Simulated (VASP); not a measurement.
# Ti2Si13Sn in VASP: notebook, part 3 of 3

VASP 6.6.1. The steps go on from the part before.

## 5. Single point, PBE

File INCAR:

```
SYSTEM = Ti2Si13Sn
PREC = Accurate
ENCUT = 520
EDIFF = 1E-7
ISMEAR = -1
SIGMA = 0.0819
LREAL = Auto
LASPH = .TRUE.
NELM = 100
ALGO = Normal
ISIF = 2
LWAVE = .FALSE.
LCHARG = .FALSE.
GGA = PE
ISYM = 0
NBANDS = 59
```

File KPOINTS:

```
Automatic mesh
0
Gamma
  1 1 1
  0.25 0.25 0.25
```

File POSCAR:

```
Ti2Si13Sn
1.0
    6.7816700000     -0.0349430000      0.1121080000
   -0.0349430000      6.4658950000      0.1319420000
    0.1121080000      0.1319420000      6.4600740000
Si Ti Sn
13 2 1
Direct
    0.8524259327      0.6261251403      0.1031355106
    0.9706973278     -0.0018171414      0.1437413598
    0.1299985032      0.4071288595      0.8867463023
    0.5588252733      0.3134486110      0.1720773136
    0.4788345117      0.8318772182      0.5527138353
    0.3467485485      0.5632870229      0.3729948755
    0.2337737928      0.2203113166      0.3713974131
    0.8078991380      0.6053090143      0.7176023621
    0.7006236658      0.4238056481      0.4535407361
    1.0550056943      0.7376973241      0.4084266157
    0.4544012058      0.3076677216      0.7648054334
    0.4063833544      0.9717659290      0.1700201011
    0.4277959275      0.5988070723      0.9809675325
    0.1372056438      0.8368420452      0.8377133972
    0.6699544470      0.9475804039      0.9091708691
    0.9331632539      0.1754266842      0.6279274489
```

Potentials or basis: VASP PAW PBE potentials, release 64 (Si, Ti_sv, Sn_d).

Launch:

```
$ cat potpaw_PBE.64/Si/POTCAR potpaw_PBE.64/Ti_sv/POTCAR potpaw_PBE.64/Sn_d/POTCAR > POTCAR
$ mpirun -np 1 vasp_std > vasp.out
```

OUTCAR:

```text
SYSTEM = Ti2Si13Sn
   PREC = Accurate
   ENCUT = 520
   EDIFF = 1E-7
   ISMEAR = -1
   LREAL = Auto
   LASPH = .TRUE.
   NELM = 100
   ISIF = 2
   GGA = PE
   ISYM = 0

 ion  position               nearest neighbor table
   1  0.852  0.626  0.103-   8 2.53   2 2.56  10 2.57  15 2.71   9 2.73   3 2.75   4 2.84  14 2.84
                            13 3.02
   2  0.971  0.998  0.144-  10 2.44  14 2.51   1 2.56  15 2.61   7 2.78  12 2.97  16 3.38
   3  0.130  0.407  0.887-  11 2.41  13 2.47  16 2.67   1 2.75   8 2.78  14 2.78
   4  0.559  0.313  0.172-   9 2.23  13 2.38  12 2.43   6 2.54   7 2.57  11 2.75   1 2.84
   5  0.479  0.832  0.553-   6 2.32  12 2.66  15 2.81   8 2.89  14 2.91  13 3.10  10 3.11   9 3.13
[... 246 lines left out ...]
  in kB       -7.5801685     13.8234274      8.5562731     25.4514909     31.5641787     12.9827614
  external PRESSURE =       4.9331773 kB  Pullay stress =       0.0000000 kB

 VOLUME and BASIS-vectors are now :
 -----------------------------------------------------------------------------
  energy-cutoff  :      520.00
  volume of cell :      283.06
      direct lattice vectors                 reciprocal lattice vectors
     6.781670000 -0.034943000  0.112108000     0.147503286  0.000849726 -0.002577124
    -0.034943000  6.465895000  0.131942000     0.000849726  0.154727010 -0.003174925
     0.112108000  0.131942000  6.460074000    -0.002577124 -0.003174925  0.154906557

 POSITION                                       TOTAL-FORCE (eV/Angst)
 -----------------------------------------------------------------------------------
      5.77056      4.03228      0.84444        -0.266277     -0.617900      1.051892
      6.56418      6.43919      1.16910         0.524104     -0.047859      0.489753
      0.96679      2.74491      5.79674        -0.478739      1.510574      0.352163
      3.79811      2.02990      1.21564         0.207055     -0.926935     -1.631852
      3.28019      5.43503      3.73401        -0.025652      0.315181      0.372063
      2.37367      3.67925      2.52277         0.525081     -0.390356     -0.392034
[... 8 lines left out ...]
      4.61222      6.22350      6.07344        -0.963902     -1.086758     -0.748098
      6.39267      1.18453      4.18422        -0.179213     -0.551378      0.344547
 -----------------------------------------------------------------------------------
    total drift:                                0.008002      0.016955      0.012764

  FREE ENERGIE OF THE ION-ELECTRON SYSTEM (eV)
  ---------------------------------------------------
  free  energy   TOTEN  =       -84.7671002617 eV

  energy  without entropy=      -84.6754197211  energy(sigma->0) =      -84.72125999
```

It took 75 s on 1 thread of Intel Xeon 8259CL, shared host; peak memory 0.32 GiB.

Results:

```
Free energy   : -84.7671 eV
Pressure      : 0.5 GPa
Largest force : 1.946 eV/Å
```

Forces on the atoms (eV/Å):
```
Si  -0.266 -0.618  1.052
Si   0.524 -0.048  0.490
Si  -0.479  1.511  0.352
Si   0.207 -0.927 -1.632
Si  -0.026  0.315  0.372
Si   0.525 -0.390 -0.392
Si   0.539 -0.313 -0.795
Si   0.661  1.567  0.946
Si  -0.319  0.905 -0.457
Si  -0.970  0.178  0.116
Si   0.631 -1.011 -0.150
Si  -0.906  0.043  0.830
Si   0.401  0.963  0.074
Ti   0.620 -0.536 -0.403
Ti  -0.964 -1.087 -0.748
Sn  -0.179 -0.551  0.345
```

Levels at points of the mesh, in eV from the Fermi level:
| k point | band 41 | band 42 | band 43 | band 44 | band 45 | band 46 | band 47 | band 48 | band 49 | band 50 |
| --- | --- | --- | --- | --- | --- | --- | --- | --- | --- | --- |
| (0.25, 0.25, 0.25) | -0.99 | -0.76 | -0.66 | -0.56 | -0.21 | 0.24 | 0.34 | 0.54 | 0.77 | 0.95 |

Caveat: the k points lie up to 0.97 Å⁻¹ apart; the atoms stand as in a frame of molecular dynamics; spin-orbit coupling is left out, which moves the levels of the heavy elements.

## 6. Single point, PBE

File INCAR:

```
SYSTEM = Ti2Si13Sn
PREC = Accurate
ENCUT = 520
EDIFF = 1E-7
ISMEAR = -1
SIGMA = 0.0819
LREAL = Auto
LASPH = .True.
NELM = 80
ALGO = Normal
ISIF = 2
LWAVE = .False.
LCHARG = .False.
GGA = PE
NBANDS = 59
ISYM = 0
```

KPOINTS is that of step 5.

File POSCAR:

```
Ti2Si13Sn
1.0
    6.7816700000     -0.0349430000      0.1121080000
   -0.0349430000      6.4658950000      0.1319420000
    0.1121080000      0.1319420000      6.4600740000
Si Ti Sn
13 2 1
Direct
    0.8255314342      0.7379335521      0.1212478206
    1.0291550787      0.0757955529      0.1422949436
    0.0907044241      0.4616982021      0.9176030993
    0.6541396744      0.2817912130      0.1159616149
    0.3998008801      0.8426375183      0.4976241516
    0.3081813027      0.5351134725      0.2210687476
    0.3126875034      0.1923385819      0.3082958016
    0.8460737848      0.5771502805      0.6486883893
    0.6244053605      0.5091447897      0.3998639307
    1.0685365581      0.7507427240      0.4046266354
    0.4014582177      0.1827269336      0.6806550459
    0.4481689842      0.9278264508      0.1026053872
    0.4517912879      0.5837975583      0.8133515444
    0.1971037402      0.8926770050      0.8262237405
    0.6565563636      0.9012324913      0.8081686621
    0.8768264375      0.1635805387      0.5458258835
```

Potentials or basis: VASP PAW PBE potentials, release 64 (Si, Ti_sv, Sn_d).

Launch:

```
$ cat potpaw_PBE.64/Si/POTCAR potpaw_PBE.64/Ti_sv/POTCAR potpaw_PBE.64/Sn_d/POTCAR > POTCAR
$ mpirun -np 1 vasp_std > vasp.out
```

OUTCAR:

```text
SYSTEM = Ti2Si13Sn
   PREC = Accurate
   ENCUT = 520
   EDIFF = 1E-7
   ISMEAR = -1
   LREAL = Auto
   LASPH = .True.
   NELM = 80
   ISIF = 2
   GGA = PE
   ISYM = 0

 ion  position               nearest neighbor table
   1  0.826  0.738  0.121-  10 2.51  15 2.56   2 2.58   9 2.62  12 2.85   3 2.87
   2  0.029  0.076  0.142-   7 2.36   1 2.58  14 2.63  10 2.67  16 2.85   3 2.86   4 2.89  12 3.01

   3  0.091  0.462  0.918-   8 2.54   6 2.55  13 2.62   2 2.86   1 2.87  14 2.90
   4  0.654  0.282  0.116-   9 2.40   7 2.64  12 2.68   2 2.89   6 2.95  13 3.07  16 3.27
   5  0.400  0.843  0.498-  10 2.42  14 2.52  11 2.54  12 2.60   7 2.61  13 2.62   9 2.74  15 2.74
                             6 2.81
   6  0.308  0.535  0.221-   7 2.27  10 2.46   9 2.47   3 2.55  12 2.77  13 2.78   5 2.81   4 2.95

   7  0.313  0.192  0.308-   6 2.27   2 2.36  12 2.38  11 2.50   5 2.61   4 2.64   9 3.02  16 3.28

   8  0.846  0.577  0.649-   9 2.29  10 2.38   3 2.54  15 2.69  16 2.79  13 2.85
   9  0.624  0.509  0.400-   8 2.29   4 2.40   6 2.47   1 2.62   5 2.74  13 2.94  16 2.97   7 3.02
                            11 3.08
[... 167 lines left out ...]
  band No.  band energies     occupation
      1     -49.3567      2.00000
      2     -48.8772      2.00000
      3     -25.7615      2.00000
      4     -25.6468      2.00000
      5     -25.5441      2.00000
      6     -25.2705      2.00000
[... 49 lines left out ...]
     56      10.0080      0.00000
     57      10.3711      0.00000
 [bands above 57 left out]

------------------------ aborting loop because EDIFF is reached ----------------------------------------

  FORCE on cell =-STRESS in cart. coord.  units (eV):
  Direction    XX          YY          ZZ          XY          YZ          ZX
  --------------------------------------------------------------------------------------
  -------------------------------------------------------------------------------------
  Total       -1.1437445     -1.7065722     -1.6816891      8.8587759      2.3027460      0.0737257
  in kB       -6.4737539     -9.6594376     -9.5185959     50.1419121     13.0338647      0.4172980
  external PRESSURE =      -8.5505958 kB  Pullay stress =       0.0000000 kB

 VOLUME and BASIS-vectors are now :
 -----------------------------------------------------------------------------
  energy-cutoff  :      520.00
  volume of cell :      283.06
      direct lattice vectors                 reciprocal lattice vectors
     6.781670000 -0.034943000  0.112108000     0.147503286  0.000849726 -0.002577124
    -0.034943000  6.465895000  0.131942000     0.000849726  0.154727010 -0.003174925
     0.112108000  0.131942000  6.460074000    -0.002577124 -0.003174925  0.154906557

 POSITION                                       TOTAL-FORCE (eV/Angst)
 -----------------------------------------------------------------------------------
      5.58629      4.75855      0.97318        -0.185044     -0.903359      0.572866
      0.21102      0.50784      0.93250         0.242649      0.329620     -0.466507
      0.70186      3.10319      5.99887         0.171548     -0.199421     -0.220163
      4.43931      1.81447      0.85964        -0.286455     -0.266221     -0.345523
      2.73766      5.50009      3.37069         1.137163     -0.855619     -1.327673
      2.09607      3.47839      1.53327        -0.081214      1.504889     -0.319667
[... 8 lines left out ...]
      4.51166      5.91096      5.41334         0.806892      0.084268     -0.840189
      6.00182      1.09907      3.64596        -0.031796      0.389732     -0.341256
 -----------------------------------------------------------------------------------
    total drift:                               -0.008509      0.002400      0.022131

  FREE ENERGIE OF THE ION-ELECTRON SYSTEM (eV)
  ---------------------------------------------------
  free  energy   TOTEN  =       -85.3636818267 eV

  energy  without entropy=      -85.2329579690  energy(sigma->0) =      -85.29831990
```

stdout:

```text
POSCAR found type information on POSCAR SiTiSn
 POSCAR found :  3 types and      16 ions
 scaLAPACK will be used
 LDA part: xc-table for (Slater+PW92), standard interpolation
 POSCAR, INCAR and KPOINTS ok, starting setup
 FFT: planning ... GRIDC
 FFT: planning ... GRID_SOFT
 FFT: planning ... GRID
 WAVECAR not read
 entering main loop
```

Run time: 76 s. Hardware: 1 thread of Intel Xeon 8259CL, shared host; peak memory 0.32 GiB.

What came out:

| Item | Value |
| --- | --- |
| Free energy | -85.3637 eV |
| Pressure | -0.9 GPa |
| Largest force | 2.256 eV/Å |

Forces on the atoms (eV/Å):
```
Si  -0.185 -0.903  0.573
Si   0.243  0.330 -0.467
Si   0.172 -0.199 -0.220
Si  -0.286 -0.266 -0.346
Si   1.137 -0.856 -1.328
Si  -0.081  1.505 -0.320
Si   0.670 -0.230  0.512
Si   0.800  0.185  1.046
Si  -0.807  0.602 -0.424
Si  -0.316 -0.314 -0.463
Si   0.518  1.911 -0.076
Si  -0.355  0.269  2.212
Si  -0.310 -1.711  0.273
Ti  -1.972 -0.796  0.208
Ti   0.807  0.084 -0.840
Sn  -0.032  0.390 -0.341
```

Caveat: the k points lie up to 0.97 Å⁻¹ apart; the atoms stand as in a frame of molecular dynamics; spin-orbit coupling is left out, which moves the levels of the heavy elements.

## 7. The runs side by side

| cell | smearing | pressure (GPa) | largest force (eV/Å) |
| --- | --- | --- | --- |
| as given, atomic positions A | fermi-dirac 0.1482 eV | 3.8 | 3.84 |
| as given, atomic positions B | fermi-dirac 0.1482 eV | 1.5 | 2.82 |
| as given, atomic positions C | fermi-dirac 0.1482 eV | 3.4 | 3.78 |
| as given, atomic positions D | fermi-dirac 0.0819 eV | 0.5 | 1.95 |
| as given, atomic positions E | fermi-dirac 0.0819 eV | -0.9 | 2.26 |

Alike in all rows: task single point; level PBE; potentials or basis VASP PAW PBE potentials, release 64 (Si, Ti_sv, Sn_d); no spin polarisation; k mesh 1 × 1 × 1, shifted; cutoff (eV) 520.

Caveats: all runs use coarse meshes; the atoms stand as in a frame of molecular dynamics; spin-orbit coupling is left out, which moves the levels of the heavy elements.

Absolute energies hang on the potentials; compare differences alone.
